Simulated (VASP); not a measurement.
A convergence study with VASP on Rh (fcc): one setting is varied, all else stays as given below, so the limit is that of these other settings. The cell's lengths are 1 % over those of the tabulated start, so it is off equilibrium.

```
Rh
1.0
    0.00000     1.91900     1.91900
    1.91900     0.00000     1.91900
    1.91900     1.91900     0.00000
Rh
1
Direct
  0.00000   0.00000   0.00000
```

Method: LDA (Ceperley-Alder, Perdew-Zunger), VASP's LDA PAW potentials (set 64) (plane waves; VASP). The tightest run used: 1000 eV cut-off, 18×18×18 Γ-centred mesh, first-order Methfessel-Paxton smearing of 0.10 eV, potentials Rh_pv.

Task: The settings run are ENCUT = 150; ENCUT = 200; ENCUT = 250; ENCUT = 300; ENCUT = 350; ENCUT = 400; ENCUT = 450; ENCUT = 500; ENCUT = 550; ENCUT = 600; ENCUT = 650; ENCUT = 700; ENCUT = 750; ENCUT = 800; ENCUT = 850; ENCUT = 1000. From which on does the stress (every component) stay within 0.2 GPa of the tightest run?

Result: From ENCUT = 500 on: it is off by 0.00 there and by no more than 0.2 in any finer run, while ENCUT = 450 just misses the limit: it is off by slightly more than 0.2, which rounds to 0.20 in the table.
```csv
setting,E (eV/atom),pressure (GPa),plane waves,difference judged (GPa)
ENCUT = 150,-2.8269,-884.24,64,867.07
ENCUT = 200,-8.1716,-147.64,100,130.47
ENCUT = 250,-8.6259,-25.90,138,8.72
ENCUT = 300,-8.6438,-17.63,175,0.46
ENCUT = 350,-8.6336,-19.27,222,2.09
ENCUT = 400,-8.6331,-18.42,271,1.24
ENCUT = 450,-8.6338,-17.38,331,0.20
ENCUT = 500,-8.6342,-17.17,370,0.00
ENCUT = 550,-8.6340,-17.31,432,0.13
ENCUT = 600,-8.6341,-17.34,495,0.17
ENCUT = 650,-8.6341,-17.26,544,0.08
ENCUT = 700,-8.6342,-17.18,609,0.00
ENCUT = 750,-8.6342,-17.15,680,0.02
ENCUT = 800,-8.6342,-17.16,745,0.01
ENCUT = 850,-8.6342,-17.17,821,0.00
ENCUT = 1000,-8.6338,-17.17,1032,0.00
```

The compound is Rh in the fcc structure. The cell was not relaxed at this level.
